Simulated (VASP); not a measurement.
MgSnO2: relaxation of cell and atoms with PBE

Crystal: MgSnO2.

```xyz
4
Lattice="3.0307 0.0000 0.0000 -1.5153 2.6247 0.0000 0.0000 0.0000 7.3134" Properties=species:S:1:pos:R:3 pbc="T T T"
Mg    1.5153    0.8749    3.6567
Sn    1.5153    0.8749    0.0000
O     0.0000    0.0000    5.0981
O     0.0000    0.0000    2.2153
```

The cell was built by a generator and needn't be a form met in nature.

```yaml
Program: VASP 6.6.1
Task: relaxation of cell and atoms
Functional: PBE
Potentials_or_basis: VASP PAW PBE potentials, release 64 (Mg, Sn_d, O)
Cutoff: 520 eV
k_mesh: 6 × 6 × 2
Occupations: gaussian, width 0.15 eV
Spin: no spin polarisation
Further_INCAR_settings: PREC = Normal; ALGO = Fast; EDIFF = 0.0001; IBRION = 2; EDIFFG = -0.08; NSW = 24; ISIF = 3
```

| Quantity | Value |
| --- | --- |
| Relaxed volume | 12.91 Å³/atom |
| Relaxed cell | a = 3.113 Å, b = 3.113 Å, c = 6.153 Å, α = 90.00°, β = 90.00°, γ = 120.00° |
| Space group after relaxing (to 0.05 Å) | P-6m2 (No. 187) |
| Energy gained by relaxing | 396.0 meV/atom |
| Ionic steps | 8 |
| Pressure after relaxing | -0.1 GPa |
| Largest force after relaxing | 0.025 eV/Å |
| Band gap on the k mesh | none (metal or under the smearing width) |

Forces on the atoms (eV/Å):
```
Mg   0.000  0.000  0.000
Sn   0.000  0.000  0.000
O    0.000  0.000 -0.025
O    0.000  0.000  0.025
```

Stress tensor (GPa, compression positive):
```
 0.17  0.00  0.00
 0.00  0.17  0.00
 0.00  0.00 -0.67
```

Step by step:
| step | energy change (eV) | largest force (eV/Å) | pressure (GPa) | volume (Å³) |
| --- | --- | --- | --- | --- |
| 1 | 0.0000 | 0.5688 | -10.14 | 58.17 |
| 2 | -1.4921 | 1.1098 | 3.30 | 50.09 |
| 3 | -1.5088 | 0.9883 | 1.66 | 50.66 |
| 4 | -1.5089 | 0.9508 | 0.69 | 50.85 |
| 5 | -1.5739 | 0.3712 | 0.55 | 51.10 |
| 6 | -1.5826 | 0.1000 | 0.49 | 51.23 |
| 7 | -1.5826 | 0.0589 | 0.59 | 51.25 |
| 8 | -1.5839 | 0.0251 | -0.11 | 51.64 |

Final structure:
```
Mg Sn O
1.0
     3.11319    0.00000    0.00000
    -1.55660    2.69610    0.00000
     0.00000    0.00000    6.15262
Mg Sn O
1 1 2
Direct
  0.66667 0.33333 0.50000
  0.66667 0.33333 0.00000
  0.00000 0.00000 0.70595
  0.00000 0.00000 0.29405
```

Levels at points of the mesh, in eV from the Fermi level:
| k point | band 11 | band 12 | band 13 | band 14 | band 15 | band 16 | band 17 | band 18 |
| --- | --- | --- | --- | --- | --- | --- | --- | --- |
| (0.00, 0.00, 0.00) | -1.94 | -1.94 | -1.49 | -1.49 | 3.10 | 4.58 | 9.56 | 10.00 |
| (0.50, 0.00, 0.00) | -2.68 | -1.99 | -1.90 | -1.74 | -0.19 | 5.56 | 6.19 | 6.47 |
| (0.00, 0.00, 0.50) | -1.88 | -1.56 | -1.56 | -0.21 | 1.29 | 7.35 | 7.43 | 9.70 |
| (0.50, 0.00, 0.50) | -3.84 | -2.40 | -2.31 | -0.92 | 1.12 | 4.10 | 6.34 | 7.57 |

Wall time 34 s on 1 thread of Intel(R) Xeon(R) Platinum 8488C (Sapphire Rapids), with other jobs on the host, peak memory 0.14 GiB.

Caveat: the k mesh is coarse (spacing up to 0.43 Å⁻¹), so the values aren't converged; the relaxation stopped at a loose force limit of 0.08 eV/Å, so its end isn't a converged minimum.
